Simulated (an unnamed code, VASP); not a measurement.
# Cross-check of GaAs (GaAs(110)) between VASP and the unnamed code, part 2 of 3

One calculation is typed for both programs; each brings its own data sets and cutoff. How far apart do they land?  The structure shown is the end of the VASP relaxation below.

VASP 6.6.1 and the unnamed code.

So far: The starting structure; VASP: relaxation, PBE.

## (3) the unnamed code: single point, PBE

Level of this step: the unnamed code beside VASP: Kohn-Sham DFT, plane waves, PBE (unnamed code).

The unnamed code runs on its default PAW (the set named soft_2) files.

The same cell, functional, mesh and smearing now go to the unnamed code, which takes its cutoff from its data sets.

Input file input.yaml:

```yaml
crystal:
  lattice:
    - [3.95124959, 0.0, 0.0]
    - [0.0, 5.58791075, 0.0]
    - [0.0, 0.0, 32.60842401]
  atoms:
    - { symbol: Ga, position: [0.0, 0.05828665, 0.25886507] }
    - { symbol: Ga, position: [0.5, 0.47855628, 0.30503217] }
    - { symbol: Ga, position: [0.0, 0.98564939, 0.37383088] }
    - { symbol: Ga, position: [0.5, 0.48407928, 0.43556888] }
    - { symbol: Ga, position: [0.0, 0.98722179, 0.5] }
    - { symbol: Ga, position: [0.5, 0.48407928, 0.56443112] }
    - { symbol: Ga, position: [0.0, 0.98564939, 0.62616912] }
    - { symbol: Ga, position: [0.5, 0.47855628, 0.69496783] }
    - { symbol: Ga, position: [0.0, 0.05828665, 0.74113493] }
    - { symbol: As, position: [0.0, 0.73916018, 0.31024323] }
    - { symbol: As, position: [0.5, 0.27598635, 0.23625125] }
    - { symbol: As, position: [0.0, 0.74192639, 0.43686949] }
    - { symbol: As, position: [0.5, 0.24529491, 0.37117635] }
    - { symbol: As, position: [0.0, 0.74192639, 0.56313051] }
    - { symbol: As, position: [0.5, 0.24489934, 0.5] }
    - { symbol: As, position: [0.0, 0.73916018, 0.68975677] }
    - { symbol: As, position: [0.5, 0.24529491, 0.62882365] }
    - { symbol: As, position: [0.5, 0.27598635, 0.76374875] }
hamiltonian:
  xc: pbe
  pseudopotentials: { kind: paw }
kpoints:
  mp_grid: { grid: [6, 5, 1] }
scf:
  occupations: { method: gaussian, width: 0.03 }
  n_extra_bands: 8
efield:
  axis: 3
  dipole_correction: true
  ramp_width: 0.04
output:
  forces: true
  eigenvalues: true
  write_density: true
  write_potential: true
  elf: true
  volumetric_format: npy
```

On the command line:

```sh
> dft run input.yaml --threads 8 --pin off --max-ram 18432MiB --backend cpu --events-out ev --progress --plain --runs-dir out
```

Numbers of over 12 decimals in the logs are rounded to 6 here.

Output:

```text
scf.n_extra_bands = 8 over 126 filled bands (N_el = 252.0): the run solves 134 bands
Engine: dft, aarch64-unknown-linux-gnu
Pseudopotentials: kind: paw
Pseudopotential: Ga, paw, valence charge 13, recommended cutoff 420 eV (normal), Ga.paw
Pseudopotential: As, paw, valence charge 15, recommended cutoff 420 eV (normal), As.paw
Functional definition: PBE
  parameter kappa = 0.804
  parameter beta = 0.066725
  exchange = pbe_x(kappa = kappa, mu = beta*pi^2/3)
  correlation = pbe_c(beta = beta)
Crystal: 18 atoms, lattice volume = 719.969 Å³
Basis set: ecut = 420 eV, 14111 PW (Γ), exchange–correlation on 54×80×450 points (8 copies of the dense FFT grid, shifted against one another)
Bands: 134, of which v1, the nominal top of the filled ones, is band 126 counted from 1 (125 counted from 0)
Symmetry: 2 space group operations
k-points: 12 of 30 (time reversal used)
Non-local potential: Ga, projectors of the file, l = 0: 2, l = 1: 2, l = 2: 3, l = 3: 1
Non-local potential: As, projectors of the file, l = 0: 2, l = 1: 2, l = 2: 3, l = 3: 1
PAW form: soft (Blöchl's): semilocal exchange-correlation on the pseudo side does not see the compensation charge
PAW one-centre angular grid: Ga, 590 points (default); XC on 64 Gauss nodes
PAW one-centre angular grid: As, 590 points (default); XC on 64 Gauss nodes
Initial density: superposition of atomic densities (neutral atoms: chi_scale 0, normalization atom), corrected by the library's trained network
Initial wavefunctions: pseudopotential atomic-orbital guess
Functional: x = pbe(κ = 0.804, μ = 0.219515), c = pbe(β = 0.066725)
SCF iter   1: F=—  HF=-77756.894889 eV  |F-HF|=—  |Δ(HF+E_count)|=         —  Δρ=1.56e-3  dr2=5.52e-2  ethr=1.77e-3  p=0.000 e·Å  D=1.14e-13 V/Å  ΔV_dip=-0.00 eV  dr2_dipole=2.45e-9  V_vac-E_F(+/−)=4.23/4.23 eV  ⟨swp⟩=6.4  Hψ=6164  notcnv=0
efield: sawtooth ramp at fractional position 0.9800 (placed from the atoms, in the widest stretch of the axis that holds none; the zero of the levels goes with the place), width 0.0400; the density the first Hamiltonian is built on has a dipole p = 0.000 e·Å; the dipole correction subtracts the counter field D = 1.14e-13 V/Å, which shifts the + side's vacuum level by -0.00 eV against the − side's; the planar-averaged density in the ramp window peaks in size at 1.0e-5 e/Å³
preconditioner: auto → Resta (q_TF=auto, 2.290 Å⁻¹)  ε∞=3.0  [insulator: Δε(μ)=0.629 eV  Ē_g=12.564 eV  σ=0.030 eV  W_gap=1.00  n_scr=160 (ndim 8)  ℏωp=17.6 eV  f_vac=0.419  D(μ)=0.00/eV (n_scr^D=0)  ε∞_Penn≈3.0  vacuum switching on, ρ_ref=1.1e-2 e/Å³]
SCF iter   2: F=—  HF=-77756.881626 eV  |F-HF|=—  |Δ(HF+E_count)|=   1.33e-2  Δρ=8.78e-4  dr2=3.75e-2  ethr=2.19e-5  p=-0.000 e·Å  D=-6.21e-6 V/Å  ΔV_dip=0.00 eV  dr2_dipole=1.73e-8  V_vac-E_F(+/−)=4.38/4.38 eV  ⟨swp⟩=2.4  Hψ=3067  notcnv=0  defer=23
SCF iter   3: F=—  HF=-77756.878678 eV  |F-HF|=—  |Δ(HF+E_count)|=   2.95e-3  Δρ=5.91e-4  dr2=5.77e-3  ethr=1.49e-5  p=0.000 e·Å  D=4.50e-6 V/Å  ΔV_dip=-0.00 eV  dr2_dipole=5.76e-9  V_vac-E_F(+/−)=4.27/4.27 eV  ⟨swp⟩=2.0  Hψ=1859  notcnv=0  defer=23
SCF iter   4: F=—  HF=-77756.879374 eV  |F-HF|=—  |Δ(HF+E_count)|=   6.97e-4  Δρ=2.95e-4  dr2=1.05e-3  ethr=2.29e-6  p=-0.000 e·Å  D=-8.84e-6 V/Å  ΔV_dip=0.00 eV  dr2_dipole=2.99e-8  V_vac-E_F(+/−)=4.28/4.28 eV  ⟨swp⟩=2.0  Hψ=2475  notcnv=0  defer=23
SCF iter   5: F=—  HF=-77756.879193 eV  |F-HF|=—  |Δ(HF+E_count)|=   1.81e-4  Δρ=1.23e-4  dr2=1.18e-4  ethr=4.16e-7  p=0.000 e·Å  D=5.66e-6 V/Å  ΔV_dip=-0.00 eV  dr2_dipole=1.31e-8  V_vac-E_F(+/−)=4.28/4.28 eV  ⟨swp⟩=2.0  Hψ=2459  notcnv=0  defer=23
SCF iter   6: F=—  HF=-77756.879256 eV  |F-HF|=—  |Δ(HF+E_count)|=   6.30e-5  Δρ=5.23e-5  dr2=2.17e-5  ethr=4.68e-8  p=-0.000 e·Å  D=-4.72e-5 V/Å  ΔV_dip=0.00 eV  dr2_dipole=8.69e-7  V_vac-E_F(+/−)=4.27/4.27 eV  ⟨swp⟩=2.0  Hψ=3097  notcnv=0  defer=23
SCF iter   7: F=—  HF=-77756.879200 eV  |F-HF|=—  |Δ(HF+E_count)|=   5.59e-5  Δρ=1.88e-5  dr2=5.81e-6  ethr=8.63e-9  p=0.000 e·Å  D=5.86e-5 V/Å  ΔV_dip=-0.00 eV  dr2_dipole=1.32e-6  V_vac-E_F(+/−)=4.27/4.28 eV  ⟨swp⟩=2.0  Hψ=3120  notcnv=0  defer=23
SCF iter   8: F=—  HF=-77756.879202 eV  |F-HF|=—  |Δ(HF+E_count)|=   1.94e-6  Δρ=8.92e-6  dr2=6.17e-6  ethr=2.31e-9  p=-0.001 e·Å  D=-1.29e-4 V/Å  ΔV_dip=0.00 eV  dr2_dipole=6.35e-6  V_vac-E_F(+/−)=4.28/4.27 eV  ⟨swp⟩=2.0  Hψ=2677  notcnv=0  defer=23
SCF iter   9: F=—  HF=-77756.879202 eV  |F-HF|=—  |Δ(HF+E_count)|=   6.82e-7  Δρ=5.34e-6  dr2=2.81e-7  ethr=2.31e-9  p=0.000 e·Å  D=1.73e-5 V/Å  ΔV_dip=-0.00 eV  dr2_dipole=1.12e-7  V_vac-E_F(+/−)=4.27/4.27 eV  ⟨swp⟩=2.0  Hψ=1806  notcnv=0  defer=23
SCF iter  10: F=-77756.879202 eV  HF=-77756.879202 eV  |F-HF|=6.21e-9  |Δ(HF+E_count)|=   2.63e-7  Δρ=1.97e-6  dr2=4.05e-8  ethr=3.97e-11  p=-0.000 e·Å  D=-1.87e-6 V/Å  ΔV_dip=0.00 eV  dr2_dipole=1.23e-9  V_vac-E_F(+/−)=4.27/4.27 eV  ⟨swp⟩=14.1  Hψ=12167  notcnv=0
SCF 1 converged in 10 iterations: F = -77756.879202 eV  dr2 = 4.05e-8
  greatest PAW one-centre occupation: 0.999 electrons in one spin orbital (limit 2), on the As atom at site 17 (counted from 0), in its partial waves of l = 2
WARN: The output density's exchange-correlation potential varies sharply where the density is thin. Do not read a vacuum level from v_tot or v_xc, or from such a field of the output density. On a cell that repeats whose density bears no net charge and no dipole along the vacuum's axis use v_es (v_loc + v_h of the components); under efield.dipole_correction with no amplitude use v_es + v_field, which holds any externa [...]
SCF converged after 10 iterations
Free energy (F): -77756.879202 eV
Harris-Foulkes:  -77756.879202 eV  (|F-HF|=6.21e-9)
Internal energy: -77756.879202 eV  (E = F + TS)
E sigma→0 (E₀):  -77756.879202 eV
Fermi energy:    3.031877 eV
Dipole field:    D = 0.000023 V/Å  (p = 0.000092 e·Å, saw-weighted, corrected)
Work function:   Φ+ = 4.2729 eV   Φ− = 4.2736 eV
Levels:          The Fermi level and band energies are counted from a zero that moves with the ramp; work functions are not
--- Per-component energies (eV) ---
  E_band       = -4205.383311
  E_kinetic    = 1965.698430
  E_local      = -296858.858260  (includes V_loc(G=0)·N_el)
  E_nonlocal   = -2215.108217
  E_hartree    = 147871.687578
  E_xc         = -1332.114371
  E_vxc        = -1231.249083  (∫ρ·V_xc dr)
  E_paw        = -34414.222378  (= ΣΔE_a)
  E_vpaw       = -1609.211791  (= ΣTr[D̂ρ^β])
  E_aug_tail   = -0.000942  (compensation charges beyond the density's cutoff)
  E_efield     = 0.000000  (sawtooth field / dipole correction)
  E_vefield    = 0.000000  (∫n·V_field dr)
  E_ewald      = 107226.038959
  E_smearing   = -0.000000  (= −TS)
  E_closure    = 0.000000  (closes the sum)
  Σ components = -77756.879202   (vs F -77756.879202, Δ=0.00e0)
--- Forces (eV/Å), atoms counted from 1 ---
  atom   1  Ga     0.00000000     0.01089650     0.00819477
  atom   2  Ga     0.00000000     0.02797938     0.02644463
  atom   3  Ga     0.00000000     0.03078497    -0.00899202
  atom   4  Ga     0.00000000     0.02894916     0.00662112
  atom   5  Ga     0.00000000     0.01320316     0.00000785
  atom   6  Ga     0.00000000     0.02894919    -0.00660526
  atom   7  Ga     0.00000000     0.03078599     0.00900642
  atom   8  Ga     0.00000000     0.02798204    -0.02643274
  atom   9  Ga     0.00000000     0.01090319    -0.00819211
  atom  10  As     0.00000000    -0.00155918    -0.02016574
  atom  11  As     0.00000000    -0.03059905     0.09342166
  atom  12  As     0.00000000    -0.01870720    -0.01670887
  atom  13  As     0.00000000    -0.02937026     0.01691624
  atom  14  As     0.00000000    -0.01870702     0.01669250
  atom  15  As     0.00000000    -0.04993759    -0.00000869
  atom  16  As     0.00000000    -0.00156128     0.02015133
  atom  17  As     0.00000000    -0.02937093    -0.01693463
  atom  18  As     0.00000000    -0.03059704    -0.09342687
  max |Σ_I F_I| component: 2.40e-5 eV/Å
--- Band table (eV; the first three rows and the last of 12) ---
  k-point 0: bands = [... 122 lower, 2.2979, 2.3276, 2.5765, 2.7004, 3.3634, 3.8505, 4.1142, 4.3741, ... 4 higher]
  k-point 1: bands = [... 122 lower, 2.0864, 2.1420, 2.2757, 2.3126, 3.8225, 4.0912, 4.2968, 4.3047, ... 4 higher]
  k-point 2: bands = [... 122 lower, 1.6596, 1.7250, 1.7351, 1.7426, 3.7058, 3.8795, 4.0849, 4.3229, ... 4 higher]
  k-point 11: bands = [... 122 lower, 1.0541, 1.1947, 1.5377, 1.5548, 3.4173, 3.8522, 3.9474, 4.8546, ... 4 higher]
```

Elapsed: 55 s, on 8 threads of Arm Neoverse N1, shared host; peak memory 3.9 GiB; 7.1 min of CPU time.

Reading the cycles: dr2 is the Hartree energy of the density residual (eV), the measure of convergence; HF is the Harris–Foulkes estimate of the energy, which meets the free energy F at convergence.

## (4) Differences

Known differences besides the PAW data sets themselves: the data sets hold 252 valence electrons in the unnamed code (default PAW (the set named soft_2) files) and 72 in VASP; the cutoff is 420 eV in the unnamed code and 320 eV in VASP (PREC = Normal, projectors in real space); VASP leaves aspherical gradient terms in its spheres out (LASPH is not set), the unnamed code keeps them. Total energies have different zeros and are not compared.

Compared:

```
              quantity  unnamed  VASP  difference
gap on the k mesh (eV)   0.663  0.696      -0.033
```

At this near-relaxed geometry the largest component of a force difference is 85 meV/Å.

## (5) Looking for the cause

The difference is large enough to ask for its cause, so further runs change the set-up of one program at a time, as the table lists.

```csv
run,r.m.s. force difference (meV/Å)
as above,21
norm-conserving potentials (cutoff 1143 eV),19
```

The further unnamed-code run took 3.4 min on 8 threads of Arm Neoverse N1, shared host.

## (6) VASP: band structure, PBE

The same path points are solved in both programs, so levels can be compared one by one.

Input file INCAR:

```
SYSTEM = GaAs
PREC = Normal
ENCUT = 320
EDIFF = 1E-06
NELM = 120
ISMEAR = 0
SIGMA = 0.03
LREAL = Auto
ALGO = Fast
GGA = PE
NBANDS = 54
LORBIT = 11
LWAVE = .FALSE.
LCHARG = .TRUE.
KPAR = 2
IDIPOL = 3
LDIPOL = .TRUE.
DIPOL = 0.5 0.5 0.5
LVHAR = .TRUE.
LVACPOTAV = .TRUE.
NEDOS = 1500
```

Input file POSCAR:

```
GaAs
1.0
    3.9512495857      0.0000000000      0.0000000000
    0.0000000000      5.5879107524      0.0000000000
    0.0000000000      0.0000000000     32.6084240140
Ga As
9 9
Direct
    0.0000000000      0.0582866496      0.2588650710
    0.5000000000      0.4785562781      0.3050321714
    0.0000000000      0.9856493879      0.3738308765
    0.5000000000      0.4840792809      0.4355688760
    0.0000000000      0.9872217928      0.5000000000
    0.5000000000      0.4840792809      0.5644311240
    0.0000000000      0.9856493879      0.6261691235
    0.5000000000      0.4785562781      0.6949678286
    0.0000000000      0.0582866496      0.7411349290
    0.0000000000      0.7391601777      0.3102432276
    0.5000000000      0.2759863515      0.2362512473
    0.0000000000      0.7419263943      0.4368694906
    0.5000000000      0.2452949114      0.3711763477
    0.0000000000      0.7419263943      0.5631305094
    0.5000000000      0.2448993444      0.5000000000
    0.0000000000      0.7391601777      0.6897567724
    0.5000000000      0.2452949114      0.6288236523
    0.5000000000      0.2759863515      0.7637487527
```

Input file KPOINTS:

```
Automatic mesh
0
Gamma
6 5 1
0 0 0
```

Input file KPOINTS_OPT:

```
Line mode
14
Line-mode
Reciprocal
  0.00000000   0.00000000   0.00000000 GAMMA
  0.50000000   0.00000000   0.00000000 X

  0.50000000   0.00000000   0.00000000 X
  0.50000000   0.50000000   0.00000000 S

  0.50000000   0.50000000   0.00000000 S
  0.00000000   0.50000000   0.00000000 Y

  0.00000000   0.50000000   0.00000000 Y
  0.00000000   0.00000000   0.00000000 GAMMA

  0.00000000   0.00000000   0.00000000 GAMMA
  0.50000000   0.50000000   0.00000000 S
```

Potentials, in the order of the species: Ga and As (PBE family, release 64).

On the command line:

```sh
> mpirun -np 4 vasp_std
```

Output:

```text
[banner, memory and clock lines left out]
running    4 mpi-ranks, on    1 nodes
[...]
LDA part: xc-table for (Slater+PW92), standard interpolation
 POSCAR, INCAR and KPOINTS ok, starting setup
[...]
entering main loop
       N       E                     dE             d eps       ncg     rms          rms(c)
DAV:   1     0.303890459179E+03    0.30389E+03   -0.18626E+04  1296   0.690E+02
DAV:   2    -0.381858335378E+02   -0.34208E+03   -0.32905E+03  1696   0.152E+02
DAV:   3    -0.732331666487E+02   -0.35047E+02   -0.34555E+02  1584   0.504E+01
DAV:   4    -0.745408793354E+02   -0.13077E+01   -0.13037E+01  1728   0.109E+01
[...]
RMM:  21    -0.726583620235E+02   -0.76910E-05   -0.34801E-07   902   0.114E-03    0.223E-04
RMM:  22    -0.726583630542E+02   -0.10308E-05   -0.63051E-08   613   0.758E-04    0.125E-04
RMM:  23    -0.726583633789E+02   -0.32461E-06   -0.26395E-08   529   0.672E-04
|                                                                             |
[...]
|     workfunction values.                                                    |
|                                                                             |

   1 F= -.72658363E+02 E0= -.72658363E+02  d E =-.103965E-11
 Start KPOINTS_OPT (optional k-point list driver)
k-point batch [1-12\70]
       N       E                     dE             ncg
DAV:   1    -0.435787951009E+03   -0.73777E+04     1304
DAV:   2    -0.440972652423E+04   -0.39739E+04     1712
DAV:   3    -0.482620439789E+04   -0.41648E+03     1584
DAV:   4    -0.484062930500E+04   -0.14425E+02     1704
[...]
DAV:   8    -0.484104496552E+04   -0.33891E-04     1648
DAV:   9    -0.484104496659E+04   -0.10743E-05     1226
DAV:  10    -0.484104496673E+04   -0.13461E-06     1088
[...]
k-point batch [61-70\70]
       N       E                     dE             ncg
DAV:   1    -0.232739724481E+03   -0.12767E+05     1080
DAV:   2    -0.351746358025E+04   -0.32847E+04     1462
DAV:   3    -0.382971742158E+04   -0.31225E+03     1312
DAV:   4    -0.383992186012E+04   -0.10204E+02     1432
[...]
DAV:   8    -0.384023505197E+04   -0.31879E-04     1472
DAV:   9    -0.384023505338E+04   -0.14070E-05     1120
DAV:  10    -0.384023505353E+04   -0.15475E-06      944
```

(Continued in part 3 of 3.)

[Lines on the potential files, build, host, timing and source positions are cut from VASP's logs without a mark.]

[Logs are printed without paths, hosts, clocks, repeated set-up lines and the standing remarks that a program may print on its own settings, such as how far it seeks lower states.]

[Hosts, paths, dates, database ids (printed as entryN), source tags and the programs' standing remarks are cut or masked in the printed files.]
